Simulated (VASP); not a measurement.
Method: PBEsol GGA with spin-orbit coupling, VASP's PBE PAW potentials (set 64) (plane waves; VASP).

A VASP calculation is set up with these files.

### POSCAR
```
Al2HgS4
1.0
 -2.8294550000   2.8294550000   5.1993230000
  2.8294550000  -2.8294550000   5.1993230000
  2.8294550000   2.8294550000  -5.1993230000
Al Hg S
2 1 4
Cartesian
  2.8294550000   0.0000000000   2.5996615000
  0.0000000000   0.0000000000   5.1993230000
  0.0000000000   0.0000000000   0.0000000000
  1.3175074262  -1.2408857848   3.7917622774
  1.5885692152   1.5119475738   1.4075607226
  1.5119475738   4.0703407848  -1.4075607226
  1.2408857848   1.3175074262   6.6068837226
```

**KPOINTS**
```
K-points
0
gamma
  6 6 6
0 0 0
```

**INCAR**
```
GGA = PS
LWAVE = .FALSE.
LORBIT = 11
ENCUT = 300   # plane-wave cut-off (eV)
LMAXMIX = 6   # l cut-off of mixed one-centre charges
ISIF = 2
SYSTEM = Al2HgS4
NELM = 100   # most electronic steps
EDIFF = 1E-6   # SCF stop (eV)
LCHARG = .FALSE.
LSORBIT = .TRUE.
ISMEAR = -1   # Fermi-Dirac
MAGMOM = 21*0.0
SIGMA = 0.01   # width (eV)
PREC = Accurate
LASPH = .TRUE.   # aspherical one-centre terms
LNONCOLLINEAR = .TRUE.
GGA_COMPAT = .FALSE.
ALGO = Normal   # blocked Davidson
LREAL = .FALSE.   # projection in real space or not
```

POTCAR, in this order: Al Hg S (PBE.64 set). Program: vasp_ncl.

The resulting files:

OUTCAR:
```
 ion  position               nearest neighbor table
   1  0.250  0.750  0.500-   4 2.29   5 2.29   6 2.29   7 2.29
   2  0.500  0.500  0.000-   4 2.29   5 2.29   6 2.29   7 2.29
   3  0.000  0.000  0.000-   5 2.61   4 2.61   6 2.61   7 2.61
   4  0.145  0.597  0.014-   1 2.29   2 2.29   3 2.61
   5  0.403  0.416  0.548-   1 2.29   2 2.29   3 2.61
   6  0.584  0.132  0.986-   1 2.29   2 2.29   3 2.61
   7  0.868  0.855  0.452-   1 2.29   2 2.29   3 2.61
  LATTYP: Found a body centered tetragonal cell.
 ALAT       =     5.6589100000
 C/A-ratio  =     1.8375704862
 Subroutine PRICEL returns:
 Original cell was already a primitive cell.
 Subroutine GETGRP returns: Found  4 space group operations
The static configuration has the point symmetry S_4 .
The dynamic configuration has the point symmetry S_4 .
The overall configuration has the point symmetry S_4 .
 Subroutine INISYM returns: Found  4 space group operations
 Subroutine IBZKPT returns following result:
 Found     58 irreducible k-points:

 Following reciprocal coordinates:
            Coordinates               Weight
  0.000000  0.000000  0.000000      1.000000
  0.166667 -0.000000  0.000000      4.000000
 -0.166667  0.000000 -0.000000      4.000000
  0.333333 -0.000000  0.000000      4.000000
 -0.333333  0.000000 -0.000000      4.000000
  0.500000  0.000000  0.000000      4.000000
  0.166667  0.166667 -0.000000      4.000000
 -0.166667 -0.166667  0.000000      4.000000
  0.333333  0.166667 -0.000000      4.000000
 -0.333333 -0.166667  0.000000      4.000000
 -0.333333 -0.166667  0.500000      4.000000
  0.333333  0.166667  0.500000      4.000000
  0.500000  0.166667  0.000000      4.000000
  0.500000 -0.166667  0.000000      4.000000
  0.500000 -0.166667 -0.333333      4.000000
  0.500000  0.166667  0.333333      4.000000
 -0.333333  0.166667 -0.000000      4.000000
...
```

File OSZICAR:
```
       N       E                     dE             d eps       ncg     rms          rms(c)
DAV:   1     0.184009464188E+03    0.18401E+03   -0.13321E+04  5800   0.930E+02
DAV:   2    -0.183251500070E+02   -0.20233E+03   -0.19766E+03  7278   0.232E+02
DAV:   3    -0.335986945037E+02   -0.15274E+02   -0.15189E+02  6784   0.666E+01
DAV:   4    -0.339422179564E+02   -0.34352E+00   -0.34252E+00  7214   0.108E+01
DAV:   5    -0.339510134045E+02   -0.87954E-02   -0.87881E-02  6828   0.168E+00    0.139E+01
DAV:   6    -0.322964359767E+02    0.16546E+01   -0.34093E+00  8490   0.266E+01    0.110E+01
DAV:   7    -0.322762957781E+02    0.20140E-01   -0.24304E+00  6742   0.861E+00    0.573E+00
DAV:   8    -0.322496339894E+02    0.26662E-01   -0.26524E-01  6622   0.520E+00    0.204E+00
DAV:   9    -0.322500199591E+02   -0.38597E-03   -0.20362E-02  6854   0.105E+00    0.738E-01
DAV:  10    -0.322492551820E+02    0.76478E-03   -0.83781E-03  7380   0.104E+00    0.242E-01
DAV:  11    -0.322494199261E+02   -0.16474E-03   -0.22739E-03  6558   0.356E-01    0.132E-01
DAV:  12    -0.322494486666E+02   -0.28741E-04   -0.27234E-04  7544   0.121E-01    0.665E-02
DAV:  13    -0.322494553474E+02   -0.66808E-05   -0.46714E-05  6752   0.451E-02    0.279E-02
DAV:  14    -0.322494625262E+02   -0.71788E-05   -0.99779E-06  6710   0.199E-02    0.133E-02
DAV:  15    -0.322494647322E+02   -0.22060E-05   -0.18486E-06  5560   0.820E-03    0.648E-03
DAV:  16    -0.322494647965E+02   -0.64287E-07   -0.42460E-07  3730   0.737E-03
   1 F= -.32249465E+02 E0= -.32249465E+02  d E =-.623447E-12  mag=     0.0000     0.0000     0.0000
```

### OUTCAR
```
------------------------ aborting loop because EDIFF is reached ----------------------------------------
  FORCE on cell =-STRESS in cart. coord.  units (eV):
  Direction    XX          YY          ZZ          XY          YZ          ZX
  --------------------------------------------------------------------------------------
  Total       -3.8525001     -3.8525001     -3.6730716     -0.0000002      0.0000000     -0.0000000
  in kB      -37.0715603    -37.0715603    -35.3449690     -0.0000018      0.0000000     -0.0000000
  external PRESSURE =     -36.4960299 kB  Pullay stress =       0.0000000 kB
  volume of cell :      166.50
      direct lattice vectors                 reciprocal lattice vectors
    -2.829455000  2.829455000  5.199323000     0.000000000  0.176712476  0.096166366
     2.829455000 -2.829455000  5.199323000     0.176712476  0.000000000  0.096166366
     2.829455000  2.829455000 -5.199323000     0.176712476  0.176712476  0.000000000
  FREE ENERGIE OF THE ION-ELECTRON SYSTEM (eV)
  ---------------------------------------------------
  free  energy   TOTEN  =       -32.2494647965 eV

  energy  without entropy=      -32.2494647965  energy(sigma->0) =      -32.24946480

 total charge

# of ion       s       p       d       tot
------------------------------------------
    1        0.373   0.362   0.000   0.735
    2        0.373   0.359   0.000   0.732
    3        0.654   0.377   9.378  10.409
    4        1.327   2.392   0.000   3.719
    5        1.327   2.392   0.000   3.719
    6        1.327   2.392   0.000   3.719
    7        1.327   2.392   0.000   3.719
--------------------------------------------------
tot          6.707  10.667   9.378  26.751

 magnetization (x)

# of ion       s       p       d       tot
------------------------------------------
    1        0.000   0.000   0.000   0.000
    2        0.000   0.000   0.000   0.000
    3        0.000   0.000   0.000   0.000
    4       -0.000   0.000   0.000   0.000
    5       -0.000   0.000   0.000   0.000
    6        0.000  -0.000   0.000  -0.000
    7        0.000  -0.000   0.000  -0.000
--------------------------------------------------
tot          0.000   0.000   0.000   0.000

 magnetization (y)

# of ion       s       p       d       tot
------------------------------------------
    1        0.000   0.000   0.000   0.000
    2        0.000   0.000   0.000   0.000
    3       -0.000   0.000   0.000  -0.000
    4        0.000  -0.000   0.000  -0.000
    5       -0.000   0.000   0.000   0.000
    6       -0.000   0.000   0.000   0.000
    7        0.000  -0.000   0.000  -0.000
--------------------------------------------------
tot          0.000  -0.000   0.000  -0.000

 magnetization (z)

# of ion       s       p       d       tot
------------------------------------------
    1       -0.000  -0.000   0.000  -0.000
    2       -0.000  -0.000   0.000  -0.000
    3        0.000   0.000   0.000   0.000
    4       -0.000   0.000   0.000  -0.000
    5       -0.000   0.000   0.000  -0.000
    6       -0.000   0.000   0.000  -0.000
    7       -0.000   0.000   0.000  -0.000
--------------------------------------------------
tot         -0.000  -0.000   0.000  -0.000

 Ion:    1  E_soc:     -0.0001177

 Ion:    2  E_soc:     -0.0001172

 Ion:    3  E_soc:     -0.5495711

 Ion:    4  E_soc:     -0.0019961

 Ion:    5  E_soc:     -0.0019961

 Ion:    6  E_soc:     -0.0019961

 Ion:    7  E_soc:     -0.0019961
```
(Selected blocks of OUTCAR.)

**OUTCAR**
```
 val. band max:        1.8314709452   @ k =   0.3333  -0.3333   0.1667

 cond. band min:       3.6755248501   @ k =   0.0000   0.0000   0.0000


 Fermi energy:         2.0660881994

 k-point     1 :       0.0000    0.0000    0.0000
  band No.  band energies     occupation
      1     -10.6408      1.00000
      2     -10.6408      1.00000
      3      -9.3448      1.00000
      4      -9.3448      1.00000
      5      -9.3414      1.00000
      6      -9.3414      1.00000
      7      -9.2768      1.00000
      8      -9.2768      1.00000
      9      -4.6582      1.00000
     10      -4.6582      1.00000
     11      -4.6532      1.00000
     12      -4.6532      1.00000
     13      -3.5769      1.00000
     14      -3.5769      1.00000
     15      -3.0962      1.00000
     16      -3.0962      1.00000
     17      -2.9742      1.00000
     18      -2.9742      1.00000
     19      -2.7143      1.00000
     20      -2.7143      1.00000
     21      -2.3772      1.00000
     22      -2.3772      1.00000
     23      -1.1052      1.00000
     24      -1.1052      1.00000
     25      -1.0973      1.00000
     26      -1.0973      1.00000
     27      -1.0380      1.00000
     28      -1.0380      1.00000
     29      -0.3667      1.00000
     30      -0.3667      1.00000
     31       0.0247      1.00000
     32       0.0247      1.00000
     33       0.6756      1.00000
     34       0.6756      1.00000
     35       0.7472      1.00000
     36       0.7472      1.00000
     37       1.7004      1.00000
     38       1.7004      1.00000
     39       1.7546      1.00000
     40       1.7546      1.00000
     41       1.7611      1.00000
     42       1.7611      1.00000
     43       3.6755      0.00000
     44       3.6755      0.00000
     45       5.4015      0.00000
     46       5.4015      0.00000
     47       6.2136      0.00000
     48       6.2136      0.00000
     49       7.7371      0.00000
     50       7.7542      0.00000

...
```

The structure comes from a computed database's Al2HgS4 entry; how it stands against other phases isn't given here. The cell was scaled and not relaxed at this level. At the 300 eV cut-off the stress also carries a Pulay error, so the printed pressure is not converged; the zero beside "Pullay stress" is only the PSTRESS setting, not an estimate of that error. The run is one of a series of settings (GGA_COMPAT = .FALSE., LNONCOLLINEAR = .TRUE., LSORBIT = .TRUE., MAGMOM = 0.0 0.0 0.0 0.0 0.0 0.0 0.0 0.0 0.0 0.0 0.0 0.0 0.0 0.0 0.0 0.0 0.0 0.0 0.0 0.0 0.0, program vasp_ncl against the base run), some of them coarse on purpose.
